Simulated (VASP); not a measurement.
Data:

```
Y
1.0
    3.70704     0.00000     0.00000
   -1.85352     3.21039     0.00000
    0.00000     0.00000     5.98322
Y
2
Direct
  0.33333   0.66667   0.25000
  0.66667   0.33333   0.75000
```

Calculation: PBE GGA, VASP's PBE PAW potentials (set 64) (plane waves; VASP). Settings: 210 eV cut-off, 8×8×8 Γ-centred mesh, first-order Methfessel-Paxton smearing of 0.20 eV, potentials Y_sv.

At this cut-off the stress carries a Pulay error, which pulls relaxed volumes low.  Energy and stress use the plane-wave basis of the starting cell. The run has a spin-polarised start.

Task: The ions, cell shape and volume are relaxed. Which structure does the run end with?

Result: 
```
Y
1.0
    3.64362     0.00000     0.00000
   -1.82181     3.15547     0.00000
    0.00000     0.00000     5.65553
Y
2
Direct
  0.33333   0.66667   0.25000
  0.66667   0.33333   0.75000
```
Space group P6_3/mmc (194), at a tolerance of 0.03 Å. The cell ends with 0.00 μB, on the sites 0.00 0.00 μB.

Task: How do energy and volume change from the first to the last step?

Result: The energy (σ→0) changes by -36.2 meV/atom and the volume by -8.7 %, in 9 ionic steps.

```csv
step,E(σ→0) (eV),max force (eV/Å),pressure (GPa),volume (Å³)
1,-12.7776,0.000,-3.20,71.21
2,-12.8434,0.000,0.59,64.12
3,-12.8449,0.000,0.10,64.88
4,-12.8477,0.000,0.06,64.89
5,-12.8483,0.000,0.04,64.91
6,-12.8499,0.000,0.04,64.91
7,-12.8499,0.000,0.05,64.91
8,-12.8499,0.000,0.05,64.91
9,-12.8499,0.000,-0.03,65.02
```

The structure is hcp Y from a computed database's entry, with the cell scaled away from it before the run, so the large volume change mostly undoes that scaling; how it stands against other phases isn't given here. This run relaxes it. Symmetry was kept, so distortions that lower it aren't found. The run is one of a series of settings (EDIFFG = -0.01, ENCUT = 210, IBRION = 2, ISIF = 3, NSW = 50, KPOINTS 8×8×8 Γ-centred mesh against the base run), some of them coarse on purpose.
